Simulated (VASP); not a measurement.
Data:

```
AsSi62
1.0
   10.93707     0.00000     0.00000
    0.00000    10.93707     0.00000
    0.00000     0.00000    10.93707
Si As
62 1
Direct
  0.50000   0.00000   0.00000
  0.62500   0.12500   0.12500
  0.75000   0.25000   0.00000
  0.87500   0.37500   0.12500
  0.75000   0.00000   0.25000
  0.87500   0.12500   0.37500
  0.00000   0.00000   0.00000
  0.12500   0.12500   0.12500
  0.25000   0.25000   0.00000
  0.37500   0.37500   0.12500
  0.50000   0.50000   0.00000
  0.62500   0.62500   0.12500
  0.75000   0.75000   0.00000
  0.87500   0.87500   0.12500
  0.25000   0.00000   0.25000
  0.37500   0.12500   0.37500
  0.49822   0.24666   0.25088
  0.74689   0.50278   0.25000
  0.87500   0.62500   0.37500
  0.50000   0.00000   0.50000
  0.62500   0.12500   0.62500
  0.74905   0.24556   0.49971
  0.87500   0.37500   0.62500
  0.75000   0.00000   0.75000
  0.87500   0.12500   0.87500
  0.00000   0.50000   0.00000
  0.12500   0.62500   0.12500
  0.25000   0.75000   0.00000
  0.37500   0.87500   0.12500
  0.00000   0.25000   0.25000
  0.12500   0.37500   0.37500
  0.25000   0.50000   0.25000
  0.37500   0.62500   0.37500
  0.50000   0.75000   0.25000
  0.62500   0.87500   0.37500
  0.00000   0.00000   0.50000
  0.12500   0.12500   0.62500
  0.25000   0.25000   0.50000
  0.37500   0.37500   0.62500
  0.62500   0.62500   0.62500
  0.75000   0.75000   0.50000
  0.87500   0.87500   0.62500
  0.25000   0.00000   0.75000
  0.37500   0.12500   0.87500
  0.50000   0.25000   0.75000
  0.62500   0.37500   0.87500
  0.75000   0.50000   0.75000
  0.87500   0.62500   0.87500
  0.00000   0.75000   0.25000
  0.12500   0.87500   0.37500
  0.00000   0.50000   0.50000
  0.12500   0.62500   0.62500
  0.25000   0.75000   0.50000
  0.37500   0.87500   0.62500
  0.00000   0.25000   0.75000
  0.12500   0.37500   0.87500
  0.25000   0.50000   0.75000
  0.37500   0.62500   0.87500
  0.50000   0.75000   0.75000
  0.62500   0.87500   0.87500
  0.00000   0.75000   0.75000
  0.12500   0.87500   0.87500
  0.50235   0.50016   0.50048
```
Cell charge -1.

Method: PBE GGA, VASP's PBE PAW potentials (set 64) (plane waves; VASP). Run with PREC = Normal, LREAL = Auto, ISYM = 0, NELECT = 254.0, EDIFF = 1E-5, 400 eV cut-off, 1×1×1 Γ-centred mesh, Gaussian smearing of 0.050 eV, potentials Si As.

The cell is charged, with a uniform compensating background. The supercell is sampled at Γ alone, which is coarse: total energies, pressure and levels can be off, energies of defects by several tenths of an eV.

**Question.** The ions are relaxed. What does this cell relax into?

**Answer.** 
```
AsSi62
1.0
   10.93707     0.00000     0.00000
    0.00000    10.93707     0.00000
    0.00000     0.00000    10.93707
Si As
62 1
Direct
  0.50151   0.99849   0.99861
  0.62428   0.12506   0.12517
  0.74993   0.25006   0.00049
  0.87469   0.37583   0.12527
  0.75006   0.00022   0.24996
  0.87496   0.12492   0.37571
  0.00083   0.99908   0.99920
  0.12464   0.12530   0.12528
  0.25111   0.25059   0.00163
  0.37733   0.37585   0.12829
  0.50046   0.49940   0.00059
  0.62373   0.62296   0.12814
  0.74934   0.74875   0.00145
  0.87480   0.87500   0.12514
  0.25099   0.00160   0.25069
  0.37710   0.12801   0.37635
  0.50449   0.25035   0.25080
  0.74891   0.49538   0.25077
  0.87162   0.62269   0.37612
  0.50040   0.00031   0.49959
  0.62370   0.12813   0.62270
  0.74909   0.25040   0.49500
  0.87154   0.37580   0.62245
  0.74923   0.00165   0.74884
  0.87466   0.12524   0.87534
  0.00139   0.49841   0.99867
  0.12407   0.62433   0.12603
  0.24967   0.75035   0.00146
  0.37550   0.87607   0.12609
  0.99949   0.25004   0.25004
  0.12426   0.37509   0.37513
  0.25081   0.50015   0.25210
  0.37527   0.62472   0.37851
  0.49968   0.74934   0.25214
  0.62490   0.87569   0.37511
  0.00152   0.99845   0.49861
  0.12391   0.12608   0.62444
  0.25066   0.25208   0.50033
  0.37499   0.37842   0.62502
  0.62153   0.62501   0.62503
  0.74787   0.74935   0.50028
  0.87393   0.87603   0.62443
  0.24964   0.00146   0.75032
  0.37563   0.12596   0.87609
  0.49968   0.25207   0.74931
  0.62486   0.37509   0.87574
  0.74787   0.50017   0.74922
  0.87401   0.62427   0.87596
  0.99837   0.74864   0.25067
  0.12597   0.87381   0.37460
  0.99934   0.49936   0.49948
  0.12310   0.62532   0.62536
  0.24981   0.74988   0.50150
  0.37446   0.87651   0.62548
  0.99818   0.25066   0.74880
  0.12586   0.37452   0.87406
  0.24971   0.50154   0.75017
  0.37449   0.62526   0.87681
  0.49832   0.75008   0.75030
  0.62541   0.87397   0.87400
  0.99849   0.75033   0.75033
  0.12527   0.87470   0.87471
  0.51416   0.48582   0.48613
```
Cell charge -1.

**Question.** How much energy does the relaxation gain?

**Answer.** The energy (σ→0) changes by -4.1 meV/atom, in 14 ionic steps.

| step | E(σ→0) (eV) | max force (eV/Å) | pressure (GPa) | volume (Å³) |
|---|---|---|---|---|
| 1 | -325.7873 | 1.230 | 1.65 | 1308.29 |
| 2 | -325.9291 | 0.715 | 1.58 | 1308.29 |
| 3 | -325.9390 | 0.562 | 1.56 | 1308.29 |
| 4 | -325.9783 | 0.388 | 1.53 | 1308.29 |
| 5 | -325.9947 | 0.228 | 1.48 | 1308.29 |
| 6 | -326.0185 | 0.153 | 1.43 | 1308.29 |
| 7 | -326.0231 | 0.136 | 1.40 | 1308.29 |
| 8 | -326.0343 | 0.054 | 1.37 | 1308.29 |
| 9 | -326.0354 | 0.070 | 1.35 | 1308.29 |
| 10 | -326.0393 | 0.047 | 1.34 | 1308.29 |
| 11 | -326.0396 | 0.053 | 1.33 | 1308.29 |
| 12 | -326.0416 | 0.039 | 1.32 | 1308.29 |
| 13 | -326.0417 | 0.043 | 1.32 | 1308.29 |
| 14 | -326.0427 | 0.024 | 1.31 | 1308.29 |

The cell is a supercell with a defect, built from Si (diamond): As_Si-vac_Si, charge -1. The run is not spin-polarised, so no state with unpaired spins was tried. It ends with partly filled defect levels and no gap, and the three Si neighbours of the vacancy stay nearly equivalent. This is a local result of the smeared filling: a Jahn–Teller distorted state, with two of these neighbours drawn together, may lie lower.
